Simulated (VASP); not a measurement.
Calculation: PBE GGA, VASP's PBE PAW potentials (set 64) (plane waves; VASP).

A VASP calculation is set up with these files.

KPOINTS:
```
Automatic mesh
0
Gamma
1 1 1
0 0 0
```

### INCAR
```
SYSTEM = AlGa35N36
PREC = Normal
ENCUT = 400
EDIFF = 1E-5
NELM = 100
ALGO = Fast
LREAL = Auto
LASPH = .TRUE.
ISMEAR = 0
SIGMA = 0.05
GGA = PE
LMAXMIX = 4
LWAVE = .FALSE.
LCHARG = .FALSE.
NELMIN = 4
ISYM = 0
NELECT = 285.0
ISPIN = 2
NUPDOWN = 1
MAGMOM = 72*0.0139
LORBIT = 10
IBRION = 2
ISIF = 2
NSW = 60
EDIFFG = -0.03
```

File POSCAR:
```
AlGa35N36
1.0
  4.8683178927  -8.4321738171   0.0000000000
  4.8683178927   8.4321738171   0.0000000000
  0.0000000000   0.0000000000  10.5562839806
Ga N Al
35 36 1
direct
  0.2222220000   0.1111110000   0.2500000000
  0.1111110000   0.2222220000   0.0000000000
  0.2222220000   0.1111110000   0.7500000000
  0.1075820000   0.2211740000   0.4992540000
  0.2161800000   0.4414330000   0.2457970000
  0.1111110000   0.5555560000   0.0000000000
  0.2260990000   0.4435850000   0.7485860000
  0.1102450000   0.5540330000   0.5045960000
  0.2222220000   0.7777780000   0.2500000000
  0.1111110000   0.8888890000   0.0000000000
  0.2222220000   0.7777780000   0.7500000000
  0.1111110000   0.8888890000   0.5000000000
  0.5555560000   0.1111110000   0.2500000000
  0.4444440000   0.2222220000   0.0000000000
  0.5555560000   0.1111110000   0.7500000000
  0.4461440000   0.2185300000   0.4976840000
  0.5575120000   0.4476160000   0.2539430000
  0.4444440000   0.5555560000   0.0000000000
  0.5498240000   0.4400290000   0.7534860000
  0.5602940000   0.7819460000   0.2489580000
  0.4444440000   0.8888890000   0.0000000000
  0.5493940000   0.7740510000   0.7528080000
  0.4446970000   0.8860930000   0.4977150000
  0.8888890000   0.1111110000   0.2500000000
  0.7777780000   0.2222220000   0.0000000000
  0.8888890000   0.1111110000   0.7500000000
  0.7777780000   0.2222220000   0.5000000000
  0.8888890000   0.4444440000   0.2500000000
  0.7777780000   0.5555560000   0.0000000000
  0.8888890000   0.4444440000   0.7500000000
  0.7758290000   0.5530480000   0.4974090000
  0.8888890000   0.7777780000   0.2500000000
  0.7777780000   0.8888890000   0.0000000000
  0.8888890000   0.7777780000   0.7500000000
  0.7772860000   0.8904000000   0.5000870000
  0.2222220000   0.1111110000   0.4385000000
  0.1111110000   0.2222220000   0.1885000000
  0.2222220000   0.1111110000   0.9385000000
  0.1111110000   0.2222220000   0.6885000000
  0.2230530000   0.4445900000   0.4340300000
  0.1111110000   0.5555560000   0.1885000000
  0.2222220000   0.4444440000   0.9385000000
  0.1111110000   0.5555560000   0.6885000000
  0.2222220000   0.7777780000   0.4385000000
  0.1111110000   0.8888890000   0.1885000000
  0.2222220000   0.7777780000   0.9385000000
  0.1111110000   0.8888890000   0.6885000000
  0.5555560000   0.1111110000   0.4385000000
  0.4444440000   0.2222220000   0.1885000000
  0.5555560000   0.1111110000   0.9385000000
  0.4444440000   0.2222220000   0.6885000000
  0.5519610000   0.4441200000   0.4357410000
  0.4444440000   0.5555560000   0.1885000000
  0.5555560000   0.4444440000   0.9385000000
  0.4470490000   0.5578830000   0.6904340000
  0.5553230000   0.7724720000   0.4391340000
  0.4444440000   0.8888890000   0.1885000000
  0.5555560000   0.7777780000   0.9385000000
  0.4444440000   0.8888890000   0.6885000000
  0.8888890000   0.1111110000   0.4385000000
  0.7777780000   0.2222220000   0.1885000000
  0.8888890000   0.1111110000   0.9385000000
  0.7777780000   0.2222220000   0.6885000000
  0.8888890000   0.4444440000   0.4385000000
  0.7777780000   0.5555560000   0.1885000000
  0.8888890000   0.4444440000   0.9385000000
  0.7777780000   0.5555560000   0.6885000000
  0.8888890000   0.7777780000   0.4385000000
  0.7777780000   0.8888890000   0.1885000000
  0.8888890000   0.7777780000   0.9385000000
  0.7777780000   0.8888890000   0.6885000000
  0.4397140000   0.5552520000   0.4992920000
```

POTCAR, in this order: Ga N Al (PBE.64 set). Program: vasp_gam.

What VASP printed:

### OSZICAR
```
...
RMM:   9    -0.443373390124E+03   -0.47543E-01   -0.78742E-01   735   0.176E+00    0.138E+00
RMM:  10    -0.443364704292E+03    0.86858E-02   -0.32810E-01   791   0.867E-01    0.763E-01
RMM:  11    -0.443372340242E+03   -0.76360E-02   -0.80506E-02   766   0.460E-01    0.415E-01
RMM:  12    -0.443375025971E+03   -0.26857E-02   -0.93386E-03   724   0.218E-01    0.180E-01
RMM:  13    -0.443375269990E+03   -0.24402E-03   -0.28315E-03   752   0.103E-01    0.379E-02
RMM:  14    -0.443375324928E+03   -0.54939E-04   -0.81103E-04   826   0.468E-02    0.211E-02
RMM:  15    -0.443375345027E+03   -0.20098E-04   -0.10670E-04   659   0.199E-02    0.129E-02
RMM:  16    -0.443375349195E+03   -0.41682E-05   -0.27802E-05   482   0.912E-03
   1 F= -.44337535E+03 E0= -.44333843E+03  d E =-.443375E+03  mag=     1.0000
       N       E                     dE             d eps       ncg     rms          rms(c)
DAV:   1    -0.443590519566E+03   -0.21517E+00   -0.76329E+01   768   0.218E+01    0.212E+00
RMM:   2    -0.443723410895E+03   -0.13289E+00   -0.16987E+00   720   0.282E+00    0.943E-01
RMM:   3    -0.443727571429E+03   -0.41605E-02   -0.23296E-01   767   0.101E+00    0.606E-01
RMM:   4    -0.443723726041E+03    0.38454E-02   -0.43251E-02   737   0.430E-01    0.288E-01
RMM:   5    -0.443724249377E+03   -0.52334E-03   -0.13679E-02   813   0.218E-01    0.134E-01
RMM:   6    -0.443724381713E+03   -0.13234E-03   -0.21530E-03   769   0.933E-02    0.687E-02
RMM:   7    -0.443724422445E+03   -0.40733E-04   -0.51015E-04   828   0.431E-02    0.348E-02
RMM:   8    -0.443724429296E+03   -0.68506E-05   -0.11232E-04   740   0.213E-02    0.158E-02
RMM:   9    -0.443724430681E+03   -0.13846E-05   -0.21880E-05   460   0.101E-02
   2 F= -.44372443E+03 E0= -.44368768E+03  d E =-.349081E+00  mag=     1.0000
       N       E                     dE             d eps       ncg     rms          rms(c)
DAV:   1    -0.443729650412E+03   -0.52211E-02   -0.12061E+00   848   0.268E+00    0.231E-01
RMM:   2    -0.443731466046E+03   -0.18156E-02   -0.23609E-02   720   0.332E-01    0.115E-01
RMM:   3    -0.443731464326E+03    0.17191E-05   -0.30673E-03   756   0.116E-01    0.619E-02
RMM:   4    -0.443731411314E+03    0.53013E-04   -0.71691E-04   730   0.533E-02    0.217E-02
RMM:   5    -0.443731427331E+03   -0.16018E-04   -0.19164E-04   775   0.248E-02    0.125E-02
RMM:   6    -0.443731428497E+03   -0.11651E-05   -0.21529E-05   460   0.993E-03
   3 F= -.44373143E+03 E0= -.44369460E+03  d E =-.356079E+00  mag=     1.0000
       N       E                     dE             d eps       ncg     rms          rms(c)
DAV:   1    -0.443767540289E+03   -0.36113E-01   -0.95991E+00   768   0.777E+00    0.570E-01
RMM:   2    -0.443778913025E+03   -0.11373E-01   -0.16473E-01   720   0.866E-01    0.254E-01
RMM:   3    -0.443779296928E+03   -0.38390E-03   -0.22253E-02   752   0.318E-01    0.175E-01
RMM:   4    -0.443778736900E+03    0.56003E-03   -0.45257E-03   724   0.144E-01    0.710E-02
RMM:   5    -0.443778775377E+03   -0.38477E-04   -0.11331E-03   803   0.685E-02    0.376E-02
RMM:   6    -0.443778784226E+03   -0.88483E-05   -0.18447E-04   763   0.281E-02    0.223E-02
RMM:   7    -0.443778786057E+03   -0.18311E-05   -0.36824E-05   503   0.132E-02
   4 F= -.44377879E+03 E0= -.44374227E+03  d E =-.473576E-01  mag=     1.0000
       N       E                     dE             d eps       ncg     rms          rms(c)
DAV:   1    -0.443780025402E+03   -0.12412E-02   -0.53647E-01   816   0.183E+00    0.132E-01
RMM:   2    -0.443780649152E+03   -0.62375E-03   -0.91455E-03   720   0.204E-01    0.594E-02
RMM:   3    -0.443780670540E+03   -0.21388E-04   -0.12593E-03   755   0.750E-02    0.401E-02
RMM:   4    -0.443780640503E+03    0.30038E-04   -0.25528E-04   724   0.340E-02    0.169E-02
RMM:   5    -0.443780642279E+03   -0.17769E-05   -0.61509E-05   607   0.163E-02
   5 F= -.44378064E+03 E0= -.44374422E+03  d E =-.492138E-01  mag=     1.0000
       N       E                     dE             d eps       ncg     rms          rms(c)
DAV:   1    -0.443789414896E+03   -0.87744E-02   -0.28021E+00   728   0.426E+00    0.298E-01
RMM:   2    -0.443793266874E+03   -0.38520E-02   -0.48081E-02   720   0.474E-01    0.131E-01
RMM:   3    -0.443793651075E+03   -0.38420E-03   -0.74809E-03   781   0.176E-01    0.952E-02
RMM:   4    -0.443793476515E+03    0.17456E-03   -0.10893E-03   726   0.741E-02    0.422E-02
RMM:   5    -0.443793466212E+03    0.10303E-04   -0.33816E-04   757   0.386E-02    0.172E-02
RMM:   6    -0.443793469266E+03   -0.30542E-05   -0.69324E-05   619   0.165E-02
   6 F= -.44379347E+03 E0= -.44375720E+03  d E =-.128270E-01  mag=     1.0000
       N       E                     dE             d eps       ncg     rms          rms(c)
DAV:   1    -0.443793770457E+03   -0.30424E-03   -0.14886E-01   832   0.984E-01    0.699E-02
RMM:   2    -0.443793982776E+03   -0.21232E-03   -0.25939E-03   720   0.110E-01    0.311E-02
RMM:   3    -0.443794006690E+03   -0.23914E-04   -0.42014E-04   790   0.415E-02    0.225E-02
RMM:   4    -0.443793998072E+03    0.86179E-05   -0.58998E-05   664   0.174E-02
   7 F= -.44379400E+03 E0= -.44375777E+03  d E =-.133558E-01  mag=     1.0000
       N       E                     dE             d eps       ncg     rms          rms(c)
DAV:   1    -0.443795860811E+03   -0.18541E-02   -0.71004E-01   736   0.215E+00    0.154E-01
RMM:   2    -0.443796847759E+03   -0.98695E-03   -0.12045E-02   720   0.238E-01    0.651E-02
RMM:   3    -0.443796948444E+03   -0.10069E-03   -0.18417E-03   774   0.892E-02    0.464E-02
RMM:   4    -0.443796911906E+03    0.36539E-04   -0.28876E-04   726   0.381E-02    0.169E-02
RMM:   5    -0.443796916212E+03   -0.43060E-05   -0.81665E-05   699   0.184E-02
   8 F= -.44379692E+03 E0= -.44376061E+03  d E =-.291814E-02  mag=     1.0000
       N       E                     dE             d eps       ncg     rms          rms(c)
DAV:   1    -0.443796950900E+03   -0.38994E-04   -0.18925E-02   864   0.352E-01    0.266E-02
RMM:   2    -0.443796980373E+03   -0.29474E-04   -0.34114E-04   718   0.404E-02    0.120E-02
RMM:   3    -0.443796984198E+03   -0.38246E-05   -0.55430E-05   575   0.156E-02    0.856E-03
RMM:   4    -0.443796983602E+03    0.59562E-06   -0.91727E-06   430   0.691E-03
   9 F= -.44379698E+03 E0= -.44376067E+03  d E =-.298553E-02  mag=     1.0000
       N       E                     dE             d eps       ncg     rms          rms(c)
DAV:   1    -0.443797754416E+03   -0.77022E-03   -0.17626E-01   736   0.108E+00    0.809E-02
RMM:   2    -0.443797996765E+03   -0.24235E-03   -0.30984E-03   720   0.127E-01    0.388E-02
RMM:   3    -0.443798022594E+03   -0.25830E-04   -0.50855E-04   793   0.472E-02    0.257E-02
RMM:   4    -0.443798012155E+03    0.10440E-04   -0.73120E-05   714   0.194E-02    0.111E-02
RMM:   5    -0.443798011845E+03    0.30951E-06   -0.20762E-05   449   0.993E-03
  10 F= -.44379801E+03 E0= -.44376160E+03  d E =-.102824E-02  mag=     1.0000
       N       E                     dE             d eps       ncg     rms          rms(c)
DAV:   1    -0.443798032259E+03   -0.20104E-04   -0.79798E-03   864   0.229E-01    0.181E-02
RMM:   2    -0.443798044899E+03   -0.12640E-04   -0.15261E-04   718   0.283E-02    0.898E-03
RMM:   3    -0.443798046179E+03   -0.12797E-05   -0.22772E-05   470   0.106E-02    0.588E-03
RMM:   4    -0.443798045999E+03    0.17943E-06   -0.49321E-06   420   0.478E-03
  11 F= -.44379805E+03 E0= -.44376161E+03  d E =-.106240E-02  mag=     1.0000
       N       E                     dE             d eps       ncg     rms          rms(c)
DAV:   1    -0.443798325190E+03   -0.27901E-03   -0.11910E-01   736   0.890E-01    0.610E-02
RMM:   2    -0.443798482815E+03   -0.15763E-03   -0.19450E-03   720   0.987E-02    0.272E-02
RMM:   3    -0.443798503870E+03   -0.21055E-04   -0.33409E-04   800   0.375E-02    0.192E-02
RMM:   4    -0.443798497349E+03    0.65216E-05   -0.42238E-05   557   0.151E-02
  12 F= -.44379850E+03 E0= -.44376207E+03  d E =-.451349E-03  mag=     1.0000
```

**OUTCAR**
```
------------------------ aborting loop because EDIFF is reached ----------------------------------------
  FORCE on cell =-STRESS in cart. coord.  units (eV):
  Direction    XX          YY          ZZ          XY          YZ          ZX
  --------------------------------------------------------------------------------------
  Total      -38.2334054    -37.7413838    -45.1771373     -0.0511507      0.0398355     -0.0116233
  in kB      -70.6795904    -69.7700224    -83.5160125     -0.0945589      0.0736412     -0.0214873
  external PRESSURE =     -74.6552084 kB  Pullay stress =       0.0000000 kB
  volume of cell :      866.68
      direct lattice vectors                 reciprocal lattice vectors
     4.868317893 -8.432173817  0.000000000     0.102704879 -0.059296690  0.000000000
     4.868317893  8.432173817  0.000000000     0.102704879  0.059296690  0.000000000
     0.000000000  0.000000000 10.556283981     0.000000000  0.000000000  0.094730305
  FREE ENERGIE OF THE ION-ELECTRON SYSTEM (eV)
  ---------------------------------------------------
  free  energy   TOTEN  =      -443.7984973487 eV

  energy  without entropy=     -443.7256431367  energy(sigma->0) =     -443.76207024

 total charge

# of ion       s       p       d       tot
------------------------------------------
    1        0.981   1.327   0.346   2.654
    2        0.980   1.322   0.344   2.646
    3        0.981   1.327   0.346   2.654
    4        0.978   1.317   0.343   2.638
    5        0.979   1.319   0.343   2.641
    6        0.980   1.323   0.344   2.647
    7        0.979   1.319   0.343   2.642
    8        0.978   1.318   0.343   2.639
    9        0.981   1.326   0.345   2.653
   10        0.981   1.326   0.345   2.651
   11        0.981   1.328   0.346   2.655
   12        0.980   1.328   0.346   2.654
   13        0.981   1.326   0.345   2.652
   14        0.980   1.322   0.344   2.646
   15        0.981   1.327   0.345   2.652
   16        0.978   1.318   0.343   2.639
   17        0.979   1.320   0.343   2.642
   18        0.982   1.331   0.347   2.660
   19        0.979   1.318   0.343   2.640
   20        0.979   1.319   0.343   2.641
   21        0.980   1.322   0.344   2.646
   22        0.979   1.319   0.343   2.641
   23        0.978   1.318   0.343   2.639
   24        0.981   1.326   0.345   2.652
   25        0.981   1.326   0.345   2.651
   26        0.981   1.327   0.345   2.653
   27        0.981   1.327   0.346   2.654
   28        0.981   1.326   0.345   2.652
   29        0.980   1.322   0.344   2.646
   30        0.981   1.327   0.345   2.653
   31        0.978   1.318   0.343   2.639
   32        0.981   1.326   0.346   2.653
   33        0.980   1.323   0.344   2.647
   34        0.981   1.327   0.346   2.654
   35        0.978   1.317   0.343   2.638
   36        1.233   2.430   0.000   3.663
   37        1.234   2.425   0.000   3.659
   38        1.234   2.427   0.000   3.660
   39        1.234   2.428   0.000   3.661
   40        1.231   2.454   0.000   3.686
   41        1.234   2.426   0.000   3.659
   42        1.233   2.427   0.000   3.660
   43        1.234   2.427   0.000   3.661
   44        1.233   2.430   0.000   3.663
   45        1.234   2.427   0.000   3.660
   46        1.234   2.427   0.000   3.661
   47        1.234   2.427   0.000   3.661
   48        1.234   2.426   0.000   3.660
   49        1.234   2.426   0.000   3.659
   50        1.234   2.427   0.000   3.661
   51        1.234   2.427   0.000   3.661
   52        1.231   2.454   0.000   3.686
   53        1.234   2.429   0.000   3.663
   54        1.233   2.427   0.000   3.660
   55        1.231   2.454   0.000   3.685
   56        1.231   2.454   0.000   3.686
   57        1.234   2.426   0.000   3.659
   58        1.233   2.427   0.000   3.660
   59        1.234   2.428   0.000   3.661
   60        1.234   2.426   0.000   3.660
   61        1.234   2.426   0.000   3.660
   62        1.234   2.427   0.000   3.660
   63        1.234   2.427   0.000   3.660
   64        1.234   2.426   0.000   3.660
   65        1.234   2.426   0.000   3.659
   66        1.234   2.427   0.000   3.661
   67        1.234   2.428   0.000   3.661
   68        1.233   2.429   0.000   3.662
   69        1.234   2.426   0.000   3.659
   70        1.234   2.427   0.000   3.661
   71        1.234   2.427   0.000   3.661
   72        0.356   0.410   0.000   0.766
--------------------------------------------------
tot         79.057 134.199  12.054 225.309

 magnetization (x)

# of ion       s       p       d       tot
------------------------------------------
    1       -0.001  -0.000   0.004   0.002
    2       -0.001  -0.000   0.004   0.002
    3       -0.001  -0.000   0.004   0.002
    4       -0.001  -0.000   0.003   0.002
    5       -0.001  -0.000   0.003   0.002
    6       -0.001  -0.000   0.004   0.002
    7       -0.001  -0.000   0.004   0.002
    8       -0.001  -0.000   0.003   0.002
    9       -0.001  -0.000   0.004   0.002
...
```
(Selected blocks of OUTCAR.)

CONTCAR:
```
AlGa35N36
   1.00000000000000
     4.8683178927000004   -8.4321738171000007    0.0000000000000000
     4.8683178927000004    8.4321738171000007    0.0000000000000000
     0.0000000000000000    0.0000000000000000   10.5562839805999999
  Ga              N               Al
    35    36     1
Direct
     0.2221906428056447    0.1111531064301234    0.2503610760404060
     0.1113023930320182    0.2225669855198095    0.0000021413207953
     0.2219867813451822    0.1107682399409840    0.7499315885525932
     0.1116246253567824    0.2229083463274666    0.4997312723135978
     0.2225437980380641    0.4447342314402274    0.2516582142474424
     0.1112762061592267    0.5553126522292803    0.9998985890673083
     0.2234353443236045    0.4448472557177340    0.7487667812962633
     0.1116821360482504    0.5549168437200374    0.4998291322979401
     0.2221823863182765    0.7776401878974968    0.2503785696659921
     0.1109927569970672    0.8887114667100076    0.0000667133584112
     0.2220784318635838    0.7775068218612283    0.7499917420216080
     0.1107728328755542    0.8884757945954099    0.4998365844904240
     0.5554669312378411    0.1110672574569937    0.2505019228161782
     0.4445803350522829    0.2225649179637091    0.0001309390676435
     0.5551787564061129    0.1106321614539402    0.7501021014777484
     0.4444229504841359    0.2228785762468342    0.4997005952728087
     0.5548569678629247    0.4446643987251579    0.2517815678103750
     0.4443191406466055    0.5554668856537495    0.0001643370815379
     0.5542837364486841    0.4446937999701194    0.7488152457276146
     0.5551981455525448    0.7769454267955775    0.2516911664398495
     0.4446377283967075    0.8886273040816985    0.0002409506928605
     0.5543870796353472    0.7756732633548465    0.7487926734672730
     0.4443145980667271    0.8873061955273636    0.4998786757420806
     0.8887574747294811    0.1109434827063884    0.2503932475357104
     0.7777686506568605    0.2222075828967048    0.0000061587018383
     0.8887717674934877    0.1107824720518637    0.7499340778706483
     0.7775736278691058    0.2219725125614385    0.5000165559694764
     0.8887419425052679    0.4445266389632100    0.2504241650704920
     0.7770891715593050    0.5552067774025781    0.0002753130320286
     0.8886937226238608    0.4443820625914200    0.7500603646382414
     0.7759518632144730    0.5547828295448202    0.4999083022849836
     0.8886761072012145    0.7777234771698669    0.2504099632006140
     0.7772196342844495    0.8885559102250380    0.9999524707892995
     0.8884261922334806    0.7773470561859476    0.7500727627525997
     0.7761373332577390    0.8874328053973674    0.4998565292646577
     0.2218943375875042    0.1106497952336154    0.4382466381589770
     0.1112293025233286    0.2226769228361573    0.1885388640642012
     0.2221851189745509    0.1110421989614690    0.9382544421004050
     0.1108982649836370    0.2218995018996064    0.6881219416506651
     0.2283781995022097    0.4473652199700512    0.4406822473768992
     0.1110718037147358    0.5552116553144684    0.1884373421924547
     0.2225656121649019    0.4445510358085708    0.9372670918448837
     0.1108451111538345    0.5552488050584879    0.6882854969077064
     0.2218904342850413    0.7773685394098715    0.4383063663022355
     0.1110366733673141    0.8888332386948005    0.1883117223619405
     0.2222665779634797    0.7776806915130062    0.9382578402462534
     0.1107148531679441    0.8884084581988793    0.6882411178880884
     0.5551177645876877    0.1105262740368018    0.4386064694911366
     0.4446989687609441    0.2227149419293284    0.1886602546817588
     0.5553527952510514    0.1109569512715428    0.9384074828377043
     0.4441884038371761    0.2217384291116306    0.6882611476819205
     0.5516472892530411    0.4471814189130515    0.4408356062354076
     0.4441618835951072    0.5554523179409838    0.1881027505352274
     0.5551422512839591    0.4445239218170664    0.9373783224868020
     0.4439927243023136    0.5550483975109775    0.6812979236474785
     0.5518188601851988    0.7705142094683676    0.4407123424419744
     0.4447460244992905    0.8886436544504628    0.1887037646193331
     0.5551499181136692    0.7771902857781979    0.9373521924753785
     0.4442601457444635    0.8884891596198000    0.6882595128999780
     0.8885420233689141    0.1105579463036523    0.4384746930483138
     0.7777321112716291    0.2222321739846568    0.1882981558214292
     0.8888864988838274    0.1109741708645460    0.9382577167089647
     0.7775682683221714    0.2219836978920381    0.6883058438999959
     0.8885655469013384    0.4443211597566705    0.4385292638208610
     0.7769508373064352    0.5552142064126290    0.1887624431331063
     0.8888009250869480    0.4445559539146960    0.9383610136340494
     0.7772862775956411    0.5551374164315800    0.6882782902285610
     0.8884979451657931    0.7773338874061362    0.4383207934359060
     0.7771704172027019    0.8886220890102243    0.1884806977402169
     0.8886197175961733    0.7775598598021063    0.9383524470218748
     0.7773624734335181    0.8885170089028518    0.6882895129962525
     0.4438714464806177    0.5549596772545785    0.4991517560022535
```

At this cut-off the stress carries a Pulay error, which pulls relaxed volumes low. The cell is charged, with a uniform compensating background. The supercell is sampled at Γ alone, which is coarse: total energies, pressure and levels can be off, energies of defects by several tenths of an eV.

The cell is a supercell with a defect, built from GaN (wurtzite): Al_Ga, charge +3. Al has as many valence electrons as the Ga it replaces, so this charge is a hypothetical one for the defect: the three missing electrons leave holes in the host's valence band, spread over the N atoms, not in a level of the defect. The total moment was held at 1 μB and the cell was held fixed, so the printed pressure is that of a charged, unrelaxed cell and not a property of GaN.
